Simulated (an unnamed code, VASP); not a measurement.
# Mo2N in two plane-wave programs, part 2 of 2

Aim: how closely do two programs agree when they are given the same cell, functional and k mesh? The cell is taken from a series of runs on this material, whose earlier steps may have relaxed, scaled, displaced or heated it; both programs get it as it stands.

VASP 6.6.1 and the unnamed code.

So far: Starting point; the unnamed code: zone-centre phonons, PBE.

**3. VASP: zone-centre phonons, PBE**

Level of this step: PBE, no spin polarisation; plane waves and PAW (N, Mo_sv) (VASP).

The same cell, functional, mesh and smearing now go to VASP, with its own data sets.

Lines of VASP's logs that name or quote its potential files are left out.

INCAR

```
SYSTEM = Mo2N
PREC = Accurate
ENCUT = 600
EDIFF = 1E-08
NELM = 120
ISMEAR = 1
SIGMA = 0.2
LREAL = .FALSE.
ALGO = Normal
GGA = PE
NBANDS = 22
LASPH = .TRUE.
LORBIT = 11
LWAVE = .FALSE.
LCHARG = .FALSE.
ISIF = 2
IBRION = 8
GGA_COMPAT = .FALSE.
NELMDL = -8
KPAR = 2
```

POSCAR

```
Mo2N
1.0
    2.8851798055      0.0000000000      0.0000000000
   -1.4425899027      2.4986390061      0.0000000000
    0.0000000000      0.0000000000     28.6000000000
N Mo
1 2
Direct
    0.0000000000      0.0000000000      0.3496503497
    0.3333333333      0.6666666667      0.3952452428
    0.6666666667      0.3333333333      0.3040554566
```

KPOINTS

```
Automatic mesh
0
Gamma
18 18 1
0 0 0
```

Potentials, in the order of the species: N and Mo_sv (PBE family, release 64).

Command:

```sh
$ mpirun -np 2 vasp_std
```

Numbers of over 12 decimals in the logs are rounded to 6 here.

Output:

```text
[banner, memory and clock lines left out]
running    2 mpi-ranks, on    1 nodes
 distrk:  each k-point on    1 cores,    2 groups
 distr:  one band on    1 cores,    1 groups

 POSCAR found type information on POSCAR N Mo
 POSCAR found :  2 types and       3 ions
 LDA part: xc-table for (Slater+PW92), standard interpolation
 POSCAR, INCAR and KPOINTS ok, starting setup
 FFT: planning ... GRIDC
 FFT: planning ... GRID_SOFT
 FFT: planning ... GRID
 WAVECAR not read
 entering main loop
       N       E                     dE             d eps       ncg     rms          rms(c)
DAV:   1     0.319943350414E+03    0.31994E+03   -0.19402E+04  2164   0.133E+03
DAV:   2    -0.100763867056E+02   -0.33002E+03   -0.31791E+03  2072   0.355E+02
DAV:   3    -0.310672733581E+02   -0.20991E+02   -0.20036E+02  2082   0.802E+01
DAV:   4    -0.318244463756E+02   -0.75717E+00   -0.74204E+00  2016   0.139E+01
DAV:   5    -0.318537002684E+02   -0.29254E-01   -0.29189E-01  2096   0.227E+00
DAV:   6    -0.318549773863E+02   -0.12771E-02   -0.12768E-02  2174   0.365E-01
DAV:   7    -0.318549904269E+02   -0.13041E-04   -0.13040E-04  2124   0.368E-02
DAV:   8    -0.318549906162E+02   -0.18934E-06   -0.18903E-06  2124   0.483E-03    0.293E+01
DAV:   9    -0.285085372080E+02    0.33465E+01   -0.23653E+01  1892   0.329E+01    0.843E+00
DAV:  10    -0.281337637438E+02    0.37477E+00   -0.34722E+00  1874   0.116E+01    0.665E+00
DAV:  11    -0.279987069985E+02    0.13506E+00   -0.65014E-01  1826   0.607E+00    0.490E-01
DAV:  12    -0.279969684620E+02    0.17385E-02   -0.33632E-02  1892   0.147E+00    0.240E-01
DAV:  13    -0.279963433485E+02    0.62511E-03   -0.17482E-03  2100   0.334E-01    0.851E-02
DAV:  14    -0.279960951461E+02    0.24820E-03   -0.28877E-04  1980   0.110E-01    0.337E-02
[...]
DAV:  22    -0.279962918230E+02   -0.10676E-04   -0.49283E-07  1472   0.146E-03    0.355E-04
DAV:  23    -0.279962977147E+02   -0.58917E-05   -0.24754E-07  1496   0.122E-03    0.245E-04
DAV:  24    -0.279962999069E+02   -0.21921E-05   -0.79059E-08  1428   0.673E-04    0.110E-04
DAV:  25    -0.279963005670E+02   -0.66012E-06   -0.16170E-08  1220   0.331E-04    0.582E-05
DAV:  26    -0.279963007182E+02   -0.15126E-06   -0.31400E-09  1120   0.179E-04    0.272E-05
DAV:  27    -0.279963007563E+02   -0.38073E-07   -0.39262E-10  1096   0.874E-05    0.980E-06
DAV:  28    -0.279963007708E+02   -0.14469E-07   -0.13384E-10  1036   0.558E-05    0.315E-06
DAV:  29    -0.279963007717E+02   -0.94360E-09    0.22458E-10   886   0.258E-05
   1 F= -.27996301E+02 E0= -.27995404E+02  d E =-.269114E-02
 Linear response reoptimize wavefunctions to high precision
DAV:   1    -0.279963007725E+02   -0.78353E-09    0.27725E-10   952   0.123E-05
DAV:   2    -0.279963007725E+02    0.14552E-10    0.28658E-10   898   0.557E-06
 Linear response DOF=           4
 Linear response progress:
  Degree of freedom:   1/  4
       N       E                     dE             d eps       ncg     rms          rms(c)
RMM:   1    -0.239725326224E+00   -0.23973E+00    0.57430E-02  8555   0.239E+00
RMM:   2    -0.226158697744E+00    0.13567E-01   -0.20974E-02  6341   0.607E-01    0.290E-01
RMM:   3    -0.227379584117E+00   -0.12209E-02   -0.34907E-03  6730   0.211E-01    0.155E-01
RMM:   4    -0.228957524249E+00   -0.15779E-02   -0.73384E-04  6578   0.134E-01    0.272E-02
RMM:   5    -0.228979112598E+00   -0.21588E-04   -0.65057E-05  7650   0.356E-02    0.642E-03
RMM:   6    -0.228929153131E+00    0.49959E-04   -0.60227E-06  7470   0.862E-03    0.225E-03
RMM:   7    -0.228925522739E+00    0.36304E-05   -0.72346E-07  7167   0.295E-03    0.580E-04
RMM:   8    -0.228930071230E+00   -0.45485E-05   -0.25004E-07  8033   0.106E-03    0.307E-04
RMM:   9    -0.228933728378E+00   -0.36571E-05   -0.10247E-07  7425   0.444E-04    0.746E-05
RMM:  10    -0.228932624292E+00    0.11041E-05   -0.74528E-08  7781   0.164E-04    0.178E-05
RMM:  11    -0.228932627323E+00   -0.30312E-08   -0.39373E-08  7840   0.573E-05    0.603E-06
 first order change of Fermi-energy   0.33378E-02
 force on displaced ion       1 direction 1 :  -1.530   0.000   0.000
 Linear response progress:
  Degree of freedom:   2/  4
       N       E                     dE             d eps       ncg     rms          rms(c)
RMM:   1    -0.282379053693E+00   -0.28238E+00    0.10982E-01  3495   0.250E+00
RMM:   2    -0.267391633584E+00    0.14987E-01   -0.19021E-02  2464   0.635E-01    0.723E-01
RMM:   3    -0.268479314600E+00   -0.10877E-02   -0.34358E-03  2510   0.241E-01    0.428E-01
RMM:   4    -0.279391749844E+00   -0.10912E-01   -0.10577E-02  2964   0.424E-01    0.553E-01
RMM:   5    -0.269812383518E+00    0.95794E-02   -0.61976E-03  2786   0.347E-01    0.390E-02
RMM:   6    -0.269692241759E+00    0.12014E-03   -0.19941E-04  2544   0.627E-02    0.815E-03
RMM:   7    -0.269658198291E+00    0.34043E-04   -0.17030E-05  3028   0.175E-02    0.326E-03
RMM:   8    -0.269648523432E+00    0.96749E-05   -0.28275E-06  2881   0.463E-03    0.110E-03
RMM:   9    -0.269650838578E+00   -0.23151E-05   -0.26192E-06  2834   0.146E-03    0.409E-04
RMM:  10    -0.269653170356E+00   -0.23318E-05   -0.55465E-08  3082   0.649E-04    0.143E-04
RMM:  11    -0.269652952733E+00    0.21762E-06   -0.13252E-07  2901   0.205E-04    0.482E-05
RMM:  12    -0.269652698468E+00    0.25427E-06   -0.65477E-08  2748   0.124E-04    0.354E-05
RMM:  13    -0.269652744732E+00   -0.46264E-07   -0.75304E-08  2758   0.524E-05    0.151E-05
RMM:  14    -0.269652770849E+00   -0.26117E-07    0.74686E-09  2789   0.586E-05    0.126E-05
RMM:  15    -0.269652755598E+00    0.15252E-07    0.97428E-09  2863   0.471E-05    0.412E-06
RMM:  16    -0.269652760844E+00   -0.52463E-08    0.98981E-09  2802   0.509E-05    0.296E-06
 first order change of Fermi-energy  -0.25128E-02
 force on displaced ion       1 direction 3 :  -0.000  -0.000 -18.128
 Linear response progress:
  Degree of freedom:   3/  4
       N       E                     dE             d eps       ncg     rms          rms(c)
RMM:   1    -0.742920530851E+00   -0.74292E+00    0.37568E+00  7606   0.207E+01
RMM:   2    -0.541674822371E+00    0.20125E+00   -0.30285E-01 10442   0.389E+00    0.209E-01
RMM:   3    -0.540223222909E+00    0.14516E-02   -0.11048E-02 14376   0.615E-01    0.120E-01
RMM:   4    -0.538668324814E+00    0.15549E-02   -0.18591E-03 15467   0.227E-01    0.396E-02
RMM:   5    -0.538521184606E+00    0.14714E-03   -0.36819E-04 16286   0.792E-02    0.206E-02
RMM:   6    -0.538549494241E+00   -0.28310E-04   -0.23145E-04 14805   0.382E-02    0.103E-02
RMM:   7    -0.538655823348E+00   -0.10633E-03   -0.34713E-04 14334   0.228E-02    0.317E-03
RMM:   8    -0.538764866647E+00   -0.10904E-03   -0.25743E-04 14541   0.145E-02    0.123E-03
RMM:   9    -0.538749757353E+00    0.15109E-04   -0.14532E-04 14743   0.679E-03    0.244E-04
RMM:  10    -0.538750900261E+00   -0.11429E-05   -0.96724E-05 16599   0.373E-03    0.163E-04
RMM:  11    -0.538751961092E+00   -0.10608E-05   -0.62621E-05 15938   0.234E-03    0.903E-05
RMM:  12    -0.538752329315E+00   -0.36822E-06   -0.40345E-05 16314   0.152E-03    0.759E-05
RMM:  13    -0.538753825086E+00   -0.14958E-05   -0.25922E-05 15292   0.104E-03    0.545E-05
RMM:  14    -0.538754637392E+00   -0.81231E-06   -0.16377E-05 15925   0.695E-04    0.455E-05
RMM:  15    -0.538755782513E+00   -0.11451E-05   -0.10594E-05 14951   0.506E-04    0.136E-05
RMM:  16    -0.538755756042E+00    0.26471E-07   -0.65892E-06 17117   0.317E-04    0.174E-05
RMM:  17    -0.538756344264E+00   -0.58822E-06   -0.45572E-06 14824   0.241E-04    0.528E-06
RMM:  18    -0.538756268508E+00    0.75756E-07   -0.28036E-06 16570   0.150E-04    0.550E-06
RMM:  19    -0.538756284133E+00   -0.15624E-07   -0.20047E-06 16032   0.101E-04    0.901E-06
RMM:  20    -0.538756172808E+00    0.11132E-06   -0.13052E-06 13674   0.769E-05    0.187E-05
RMM:  21    -0.538756203457E+00   -0.30649E-07   -0.96696E-07 12716   0.510E-05    0.193E-05
RMM:  22    -0.538756210411E+00   -0.69542E-08   -0.63211E-07  9600   0.356E-05    0.209E-05
RMM:  23    -0.538756223362E+00   -0.12951E-07   -0.45768E-07 10514   0.260E-05    0.214E-05
 first order change of Fermi-energy   0.24638E-03
 force on displaced ion       2 direction 1 :  -2.948   0.004   0.001
 Linear response progress:
  Degree of freedom:   4/  4
       N       E                     dE             d eps       ncg     rms          rms(c)
RMM:   1    -0.101642154949E+01   -0.10164E+01    0.36391E+00  1739   0.207E+01
RMM:   2    -0.807744947626E+00    0.20868E+00   -0.32839E-01  2376   0.388E+00    0.572E-01
RMM:   3    -0.808845823889E+00   -0.11009E-02   -0.74173E-03  3051   0.536E-01    0.364E-01
RMM:   4    -0.817190928357E+00   -0.83451E-02   -0.11941E-02  2854   0.458E-01    0.549E-01
RMM:   5    -0.808152319043E+00    0.90386E-02   -0.45126E-03  2559   0.329E-01    0.306E-02
RMM:   6    -0.808159558921E+00   -0.72399E-05   -0.41244E-04  3166   0.795E-02    0.883E-03
RMM:   7    -0.808178515905E+00   -0.18957E-04   -0.50182E-05  3343   0.262E-02    0.461E-03
RMM:   8    -0.808200200343E+00   -0.21684E-04   -0.23745E-05  3459   0.106E-02    0.243E-03
RMM:   9    -0.808208506357E+00   -0.83060E-05   -0.61036E-06  3264   0.593E-03    0.118E-03
RMM:  10    -0.808204080094E+00    0.44263E-05   -0.35221E-06  3172   0.305E-03    0.314E-04
RMM:  11    -0.808202184744E+00    0.18953E-05   -0.53644E-07  3365   0.157E-03    0.166E-04
RMM:  12    -0.808202276642E+00   -0.91898E-07   -0.10554E-06  3263   0.976E-04    0.840E-05
RMM:  13    -0.808202304240E+00   -0.27598E-07   -0.54581E-07  3319   0.593E-04    0.475E-05
RMM:  14    -0.808202624949E+00   -0.32071E-06   -0.99647E-08  3159   0.427E-04    0.265E-05
RMM:  15    -0.808202679785E+00   -0.54836E-07    0.15256E-07  3365   0.295E-04    0.152E-05
RMM:  16    -0.808202699368E+00   -0.19582E-07    0.45961E-08  3242   0.210E-04    0.821E-06
RMM:  17    -0.808202702982E+00   -0.36144E-08   -0.51388E-08  3307   0.129E-04    0.531E-06
 first order change of Fermi-energy  -0.87224E-01
 force on displaced ion       2 direction 3 :  -0.000   0.000 -11.954
 Linear response finished
```

From OUTCAR (step 3):

```text
ion  position               nearest neighbor table
   1  0.000  0.000  0.350-   2 2.12   3 2.12   3 2.12   2 2.12   3 2.12   2 2.12
   2  0.333  0.667  0.395-   1 2.12   1 2.12   1 2.12   3 3.09   3 3.09   3 3.09
   3  0.667  0.333  0.304-   1 2.12   1 2.12   1 2.12   2 3.09   2 3.09   2 3.09

  LATTYP: Found a hexagonal cell.
 ALAT       =     2.8851798055
 C/A-ratio  =     9.9127270839

 Subroutine GETGRP returns: Found 12 space group operations
 (whereof  6 operations were pure point group operations)

The static configuration has the point symmetry C_3v.
 The point group associated with its full space group is D_3d.

 Found     37 irreducible k-points:

   k-points           NKPTS =     37   k-points in BZ     NKDIM =     37   number of bands    NBANDS=     22

   dimension x,y,z NGX =    24 NGY =   24 NGZ =  240
   dimension x,y,z NGXF=    48 NGYF=   48 NGZF=  480

   ENCUT  =  600.0 eV  44.10 Ry    6.64 a.u.   5.76  5.76 57.12*2*pi/ulx,y,z

   NELECT =      33.0000    total number of electrons

 k-points in reciprocal lattice and weights: Automatic mesh
   0.00000000  0.00000000  0.00000000       0.003
   0.05555556  0.00000000  0.00000000       0.019
   0.11111111  0.00000000  0.00000000       0.019
   0.16666667 -0.00000000  0.00000000       0.019
   0.22222222 -0.00000000  0.00000000       0.019
   0.27777778  0.00000000  0.00000000       0.019
   0.33333333  0.00000000  0.00000000       0.019
   0.38888889  0.00000000  0.00000000       0.019
   0.44444444 -0.00000000  0.00000000       0.019
[...]
0.33333333  0.27777778  0.00000000       0.037
   0.33333333  0.33333333  0.00000000       0.006

 average (electrostatic) potential at core
       1 -72.7102       2 -84.0557       3 -84.0556

  Total       -1.5782791     -1.5782791      0.0559451     -0.0000000      0.0000000      0.0000000
  in kB      -12.2645592    -12.2645592      0.4347404     -0.0000000      0.0000000      0.0000000
  external PRESSURE =      -8.0314593 kB  Pullay stress =       0.0000000 kB

  energy-cutoff  :      600.00
  volume of cell :      206.18
      direct lattice vectors                 reciprocal lattice vectors
     2.885179805  0.000000000  0.000000000     0.346598849  0.200108939  0.000000000
    -1.442589903  2.498639006  0.000000000     0.000000000  0.400217878  0.000000000
     0.000000000  0.000000000 28.600000000     0.000000000  0.000000000  0.034965035

 POSITION                                       TOTAL-FORCE (eV/Angst)
 -----------------------------------------------------------------------------------
      0.00000      0.00000     10.00000         0.000000      0.000000     -0.000000
     -0.00000      1.66576     11.30401         0.000000     -0.000000      0.045289
      1.44259      0.83288      8.69599        -0.000000      0.000000     -0.045289
 -----------------------------------------------------------------------------------
    total drift:                                0.000000     -0.000000     -0.000039

 Eigenvectors and eigenvalues of the dynamical matrix
 ----------------------------------------------------

   1 f  =   18.426676 THz   115.778219 2PiTHz  614.647746 cm-1    76.206574 meV
             X         Y         Z           dx          dy          dz
      0.000000  0.000000 10.000000     0.000000   -0.000000    0.965370
     -0.000000  1.665759 11.304014     0.000000   -0.000000   -0.184474
      1.442590  0.832880  8.695986    -0.000000    0.000000   -0.184474

   2 f  =    6.147558 THz    38.626246 2PiTHz  205.060463 cm-1    25.424246 meV
             X         Y         Z           dx          dy          dz
      0.000000  0.000000 10.000000     0.000000   -0.000000    0.000000
     -0.000000  1.665759 11.304014     0.000000   -0.000000   -0.707107
      1.442590  0.832880  8.695986    -0.000000    0.000000    0.707107

   3 f  =    5.350549 THz    33.618488 2PiTHz  178.475088 cm-1    22.128081 meV
             X         Y         Z           dx          dy          dz
      0.000000  0.000000 10.000000     0.364498    0.894373   -0.000000
     -0.000000  1.665759 11.304014    -0.069200   -0.169796   -0.000000
      1.442590  0.832880  8.695986    -0.069200   -0.169796   -0.000000

   4 f  =    5.350549 THz    33.618488 2PiTHz  178.475088 cm-1    22.128081 meV
             X         Y         Z           dx          dy          dz
      0.000000  0.000000 10.000000    -0.894373    0.364498    0.000000
     -0.000000  1.665759 11.304014     0.169796   -0.069200    0.000000
      1.442590  0.832880  8.695986     0.169796   -0.069200    0.000000

   5 f  =    3.618823 THz    22.737734 2PiTHz  120.710936 cm-1    14.966242 meV
             X         Y         Z           dx          dy          dz
      0.000000  0.000000 10.000000    -0.000000    0.000000   -0.000000
     -0.000000  1.665759 11.304014     0.266873    0.654812   -0.000000
      1.442590  0.832880  8.695986    -0.266873   -0.654812   -0.000000

   6 f  =    3.618823 THz    22.737734 2PiTHz  120.710936 cm-1    14.966242 meV
             X         Y         Z           dx          dy          dz
      0.000000  0.000000 10.000000    -0.000000   -0.000000   -0.000000
     -0.000000  1.665759 11.304014     0.654812   -0.266873   -0.000000
      1.442590  0.832880  8.695986    -0.654812    0.266873   -0.000000

   7 f/i=    0.002059 THz     0.012939 2PiTHz    0.068690 cm-1     0.008516 meV
             X         Y         Z           dx          dy          dz
      0.000000  0.000000 10.000000     0.000000    0.000000    0.260886
     -0.000000  1.665759 11.304014     0.000000    0.000000    0.682619
      1.442590  0.832880  8.695986     0.000000    0.000000    0.682619

   8 f/i=    0.008173 THz     0.051355 2PiTHz    0.272634 cm-1     0.033802 meV
             X         Y         Z           dx          dy          dz
      0.000000  0.000000 10.000000     0.249977   -0.068919   -0.000000
     -0.000000  1.665759 11.304014     0.658358   -0.181510   -0.000000
      1.442590  0.832880  8.695986     0.658358   -0.181510   -0.000000

   9 f/i=    0.008173 THz     0.051355 2PiTHz    0.272634 cm-1     0.033802 meV
             X         Y         Z           dx          dy          dz
      0.000000  0.000000 10.000000     0.068919    0.249977   -0.000000
     -0.000000  1.665759 11.304014     0.181510    0.658358   -0.000000
      1.442590  0.832880  8.695986     0.181510    0.658358   -0.000000

 ELASTIC MODULI CONTR FROM IONIC RELAXATION (kBar)
 Direction    XX          YY          ZZ          XY          YZ          ZX
 --------------------------------------------------------------------------------
 XX        -325.5704   -259.0840   -337.9045     -0.0000     38.6396      0.0000
 YY        -259.0840   -325.5704   -337.9045     -0.0000    -38.6396     -0.0000
 ZZ        -337.9045   -337.9045   -390.5879     -0.0000      0.0000     -0.0000
 XY          -0.0000     -0.0000     -0.0000    -33.2432     -0.0000     54.9502
 YZ          38.6396    -38.6396      0.0000     -0.0000    -44.9121     -0.0000
 ZX           0.0000     -0.0000     -0.0000     54.9502     -0.0000    -90.8312
 --------------------------------------------------------------------------------
```

This run has no spin polarisation, so a moment on Mo, if there is one, isn't seen. Its electron count is odd, so without a moment it is a metal by construction.

**4. Side by side**

Known differences besides the potentials themselves: the unnamed code cuts the interaction across the vacuum, VASP repeats the sheet without a dipole correction; the cutoff is 420 eV in the unnamed code and 600 eV in VASP. Total energies have different zeros and are not compared.

Compared:

| quantity | unnamed code | VASP | difference |
| --- | --- | --- | --- |
| optical mode 1 to 2 (cm⁻¹) | 120.5 | 120.7 | -0.20 % |
| optical mode 3 to 4 (cm⁻¹) | 176.9 | 178.5 | -0.90 % |
| optical mode 5 (cm⁻¹) | 204.3 | 205.1 | -0.39 % |
| optical mode 6 (cm⁻¹) | 613.5 | 614.6 | -0.19 % |

Modes are paired by rising frequency, not by their patterns, so a pair may set unlike modes beside each other; they are those without the splitting of longitudinal modes. Where the cell holds vacuum, a pressure given here is an average over it and none of the material.

**5. What came out**

* r.m.s. difference of the optical zone-centre modes, each program's sorted by frequency (zone-centre phonons, PBE): 1.1 cm⁻¹
* difference in optical mode 3 to 4 (zone-centre phonons, PBE): -0.9 %

**Reading.** The r.m.s. difference of the optical zone-centre modes, each program's sorted by frequency is 1.1 cm⁻¹ (zone-centre phonons, PBE). Among the rows given in per cent, the largest difference of the zone-centre phonons, PBE pair is in optical mode 3 to 4, -0.9 %. How closely two codes agree says nothing of how well the functional describes the real material.

[Lines on the potential files, build, host, timing and source positions are cut from VASP's logs without a mark.]

[Logs are printed without paths, hosts, clocks, repeated set-up lines and the standing remarks that a program may print on its own settings, such as how far it seeks lower states.]

[Hosts, paths, dates, database ids (printed as entryN), source tags and the programs' standing remarks are cut or masked in the printed files.]

[VASP runs that did not converge can be left out without a line of their own.]
